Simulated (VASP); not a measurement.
OSZICAR of a VASP run on TiS₂ (1T layered):

### OSZICAR
```
...
   3 F= -.20370337E+02 E0= -.20370504E+02  d E =-.148539E-02
       N       E                     dE             d eps       ncg     rms          rms(c)
DAV:   1    -0.203704277220E+02   -0.90424E-04   -0.30559E-03  2008   0.715E-01    0.769E-02
DAV:   2    -0.203703729808E+02    0.54741E-04   -0.56598E-04  1896   0.268E-01    0.321E-02
DAV:   3    -0.203703559070E+02    0.17074E-04   -0.22816E-04  2480   0.967E-02    0.241E-02
DAV:   4    -0.203703475934E+02    0.83135E-05   -0.64431E-05  2328   0.730E-02    0.912E-03
DAV:   5    -0.203703487389E+02   -0.11454E-05   -0.43625E-06  2112   0.170E-02    0.598E-03
DAV:   6    -0.203703495199E+02   -0.78102E-06   -0.95216E-07  1056   0.686E-03
   4 F= -.20370350E+02 E0= -.20370516E+02  d E =-.149750E-02
       N       E                     dE             d eps       ncg     rms          rms(c)
DAV:   1    -0.203705235719E+02   -0.17483E-03   -0.38638E-02  1856   0.136E+00    0.140E-01
DAV:   2    -0.203705993414E+02   -0.75769E-04   -0.17825E-03  1888   0.340E-01    0.750E-02
DAV:   3    -0.203705784082E+02    0.20933E-04   -0.15447E-04  2760   0.120E-01    0.335E-02
DAV:   4    -0.203705737300E+02    0.46783E-05   -0.11020E-04  2288   0.632E-02    0.274E-02
DAV:   5    -0.203705713800E+02    0.23500E-05   -0.42905E-05  2696   0.545E-02    0.723E-03
DAV:   6    -0.203705722263E+02   -0.84635E-06   -0.20957E-06  1696   0.140E-02
   5 F= -.20370572E+02 E0= -.20370738E+02  d E =-.222706E-03
       N       E                     dE             d eps       ncg     rms          rms(c)
DAV:   1    -0.203705728767E+02   -0.14967E-05   -0.12117E-04  1872   0.756E-02    0.754E-03
DAV:   2    -0.203705732569E+02   -0.38016E-06   -0.62381E-06  1968   0.197E-02
   6 F= -.20370573E+02 E0= -.20370739E+02  d E =-.223737E-03
       N       E                     dE             d eps       ncg     rms          rms(c)
DAV:   1    -0.203714264070E+02   -0.85353E-03   -0.27371E-02  1896   0.178E+00    0.215E-01
DAV:   2    -0.203712696710E+02    0.15674E-03   -0.12225E-02  2288   0.975E-01    0.163E-01
DAV:   3    -0.203708464034E+02    0.42327E-03   -0.36566E-03  2424   0.445E-01    0.518E-02
DAV:   4    -0.203707997981E+02    0.46605E-04   -0.33912E-04  2576   0.156E-01    0.276E-02
DAV:   5    -0.203708019085E+02   -0.21103E-05   -0.20663E-05  2248   0.433E-02    0.115E-02
DAV:   6    -0.203708029897E+02   -0.10812E-05   -0.79197E-06  2920   0.164E-02    0.722E-03
DAV:   7    -0.203708026048E+02    0.38490E-06   -0.12705E-06  1224   0.112E-02
   7 F= -.20370803E+02 E0= -.20370965E+02  d E =-.229348E-03
       N       E                     dE             d eps       ncg     rms          rms(c)
DAV:   1    -0.203747639560E+02   -0.39610E-02   -0.15299E-01  1888   0.419E+00    0.512E-01
DAV:   2    -0.203739370067E+02    0.82695E-03   -0.68771E-02  2296   0.232E+00    0.386E-01
DAV:   3    -0.203715338448E+02    0.24032E-02   -0.20517E-02  2424   0.105E+00    0.122E-01
DAV:   4    -0.203712734124E+02    0.26043E-03   -0.18773E-03  2592   0.367E-01    0.654E-02
DAV:   5    -0.203712900753E+02   -0.16663E-04   -0.11395E-04  2216   0.100E-01    0.270E-02
DAV:   6    -0.203712990814E+02   -0.90062E-05   -0.47952E-05  3072   0.393E-02    0.173E-02
DAV:   7    -0.203712995460E+02   -0.46456E-06   -0.82487E-06  2024   0.269E-02
   8 F= -.20371300E+02 E0= -.20371453E+02  d E =-.726289E-03
       N       E                     dE             d eps       ncg     rms          rms(c)
DAV:   1    -0.203859221739E+02   -0.14623E-01   -0.60855E-01  1888   0.836E+00    0.103E+00
DAV:   2    -0.203830829144E+02    0.28393E-02   -0.28130E-01  2312   0.468E+00    0.789E-01
DAV:   3    -0.203730395225E+02    0.10043E-01   -0.83403E-02  2424   0.213E+00    0.244E-01
DAV:   4    -0.203719908155E+02    0.10487E-02   -0.72345E-03  2544   0.724E-01    0.130E-01
DAV:   5    -0.203720672191E+02   -0.76404E-04   -0.45079E-04  2224   0.192E-01    0.533E-02
DAV:   6    -0.203721052883E+02   -0.38069E-04   -0.20393E-04  2992   0.790E-02    0.354E-02
DAV:   7    -0.203721117056E+02   -0.64173E-05   -0.35625E-05  2040   0.559E-02    0.121E-02
DAV:   8    -0.203721116073E+02    0.98380E-07   -0.47629E-06  2384   0.146E-02
   9 F= -.20372112E+02 E0= -.20372248E+02  d E =-.153835E-02
       N       E                     dE             d eps       ncg     rms          rms(c)
DAV:   1    -0.204279439588E+02   -0.55832E-01   -0.24133E+00  1880   0.166E+01    0.209E+00
DAV:   2    -0.204209176987E+02    0.70263E-02   -0.11831E+00  2304   0.956E+00    0.164E+00
DAV:   3    -0.203767343614E+02    0.44183E-01   -0.34179E-01  2424   0.435E+00    0.483E-01
DAV:   4    -0.203726121942E+02    0.41222E-02   -0.25984E-02  2472   0.137E+00    0.257E-01
DAV:   5    -0.203729505643E+02   -0.33837E-03   -0.17782E-03  2312   0.343E-01    0.107E-01
DAV:   6    -0.203730947829E+02   -0.14422E-03   -0.90915E-04  2960   0.164E-01    0.689E-02
DAV:   7    -0.203731341350E+02   -0.39352E-04   -0.13331E-04  2056   0.107E-01    0.245E-02
DAV:   8    -0.203731340015E+02    0.13356E-06   -0.22409E-05  2784   0.299E-02    0.146E-02
DAV:   9    -0.203731338179E+02    0.18355E-06   -0.13024E-06  1216   0.829E-03
  10 F= -.20373134E+02 E0= -.20373236E+02  d E =-.256056E-02
       N       E                     dE             d eps       ncg     rms          rms(c)
DAV:   1    -0.205904076874E+02   -0.21727E+00   -0.94716E+00  1880   0.327E+01    0.433E+00
DAV:   2    -0.205926775334E+02   -0.22698E-02   -0.52535E+00  2352   0.201E+01    0.333E+00
DAV:   3    -0.203861312311E+02    0.20655E+00   -0.13075E+00  2432   0.873E+00    0.906E-01
DAV:   4    -0.203717118900E+02    0.14419E-01   -0.76338E-02  2352   0.213E+00    0.480E-01
DAV:   5    -0.203730536137E+02   -0.13417E-02   -0.92829E-03  2568   0.619E-01    0.263E-01
DAV:   6    -0.203733720550E+02   -0.31844E-03   -0.48012E-03  2792   0.479E-01    0.933E-02
DAV:   7    -0.203735721968E+02   -0.20014E-03   -0.67846E-04  2472   0.187E-01    0.465E-02
DAV:   8    -0.203735749132E+02   -0.27164E-05   -0.12316E-04  2656   0.862E-02    0.171E-02
DAV:   9    -0.203735748099E+02    0.10331E-06   -0.28648E-06  1952   0.150E-02
  11 F= -.20373575E+02 E0= -.20373602E+02  d E =-.300155E-02
       N       E                     dE             d eps       ncg     rms          rms(c)
DAV:   1    -0.203770285779E+02   -0.34537E-02   -0.18657E-01  2104   0.400E+00    0.529E-01
DAV:   2    -0.203761503745E+02    0.87820E-03   -0.64393E-02  2272   0.221E+00    0.376E-01
DAV:   3    -0.203740239085E+02    0.21265E-02   -0.18964E-02  2392   0.103E+00    0.105E-01
DAV:   4    -0.203738283746E+02    0.19553E-03   -0.15132E-03  2352   0.325E-01    0.685E-02
DAV:   5    -0.203738481935E+02   -0.19819E-04   -0.11053E-04  2376   0.855E-02    0.268E-02
DAV:   6    -0.203738576663E+02   -0.94727E-05   -0.50537E-05  2952   0.352E-02    0.164E-02
DAV:   7    -0.203738595927E+02   -0.19264E-05   -0.80443E-06  2048   0.260E-02    0.720E-03
DAV:   8    -0.203738595077E+02    0.85034E-07   -0.25926E-06  1752   0.973E-03
  12 F= -.20373860E+02 E0= -.20373885E+02  d E =-.284698E-03
       N       E                     dE             d eps       ncg     rms          rms(c)
DAV:   1    -0.203793358482E+02   -0.54763E-02   -0.31355E-01  2104   0.518E+00    0.683E-01
DAV:   2    -0.203778972504E+02    0.14386E-02   -0.10834E-01  2272   0.286E+00    0.492E-01
DAV:   3    -0.203743138780E+02    0.35834E-02   -0.31618E-02  2392   0.134E+00    0.137E-01
DAV:   4    -0.203739903588E+02    0.32352E-03   -0.24950E-03  2336   0.417E-01    0.906E-02
DAV:   5    -0.203740246382E+02   -0.34279E-04   -0.18848E-04  2376   0.110E-01    0.350E-02
DAV:   6    -0.203740410501E+02   -0.16412E-04   -0.87255E-05  2960   0.462E-02    0.212E-02
DAV:   7    -0.203740450144E+02   -0.39644E-05   -0.14471E-05  2064   0.352E-02    0.102E-02
DAV:   8    -0.203740448042E+02    0.21027E-06   -0.45813E-06  2080   0.134E-02
  13 F= -.20374045E+02 E0= -.20374070E+02  d E =-.469994E-03
       N       E                     dE             d eps       ncg     rms          rms(c)
DAV:   1    -0.203752229204E+02   -0.11779E-02   -0.69422E-02  2104   0.243E+00    0.317E-01
DAV:   2    -0.203748729310E+02    0.34999E-03   -0.23275E-02  2264   0.133E+00    0.227E-01
DAV:   3    -0.203741190333E+02    0.75390E-03   -0.67745E-03  2368   0.620E-01    0.637E-02
DAV:   4    -0.203740489395E+02    0.70094E-04   -0.56781E-04  2360   0.198E-01    0.425E-02
DAV:   5    -0.203740557425E+02   -0.68030E-05   -0.41229E-05  2368   0.535E-02    0.164E-02
DAV:   6    -0.203740590091E+02   -0.32666E-05   -0.18783E-05  2840   0.216E-02    0.998E-03
DAV:   7    -0.203740592093E+02   -0.20024E-06   -0.28980E-06  1888   0.157E-02
  14 F= -.20374059E+02 E0= -.20374085E+02  d E =-.484399E-03
       N       E                     dE             d eps       ncg     rms          rms(c)
DAV:   1    -0.203773131836E+02   -0.32542E-02   -0.89290E-02  2488   0.344E+00    0.496E-01
DAV:   2    -0.203759557779E+02    0.13574E-02   -0.48519E-02  2216   0.202E+00    0.310E-01
DAV:   3    -0.203742440197E+02    0.17118E-02   -0.15940E-02  2472   0.915E-01    0.936E-02
DAV:   4    -0.203740952482E+02    0.14877E-03   -0.13739E-03  2008   0.329E-01    0.444E-02
DAV:   5    -0.203741216624E+02   -0.26414E-04   -0.11529E-04  2448   0.751E-02    0.279E-02
DAV:   6    -0.203741350283E+02   -0.13366E-04   -0.32150E-05  3048   0.315E-02    0.169E-02
DAV:   7    -0.203741416343E+02   -0.66060E-05   -0.13801E-05  2496   0.240E-02    0.641E-03
DAV:   8    -0.203741418855E+02   -0.25119E-06   -0.71160E-06  1872   0.163E-02
  15 F= -.20374142E+02 E0= -.20374172E+02  d E =-.826762E-04
```

### Question
Which electronic solver shows in the log?

### Answer
It is blocked Davidson (ALGO = Normal, or the opening steps of other solvers). The INCAR had ALGO = Normal.

### Question
Can the final energy be trusted as converged?

### Answer
Self-consistency was reached. It stopped with EDIFF = 1E-6, NELM = 100, NSW = 60 and EDIFFG = -0.02 after 15 ionic steps (AM05 GGA, plane waves, VASP's PBE PAW potentials (set 64)). Energy and stress use the plane-wave basis of the starting cell. Without a dispersion term in the relaxation, distances and binding between the weakly bound layers, chains or molecules are unreliable, and so is what depends on them.

The compound is TiS2 in the 1T layered structure. This run relaxes it. Symmetry was kept, so distortions that lower it aren't found. The start is the result of an earlier pass.
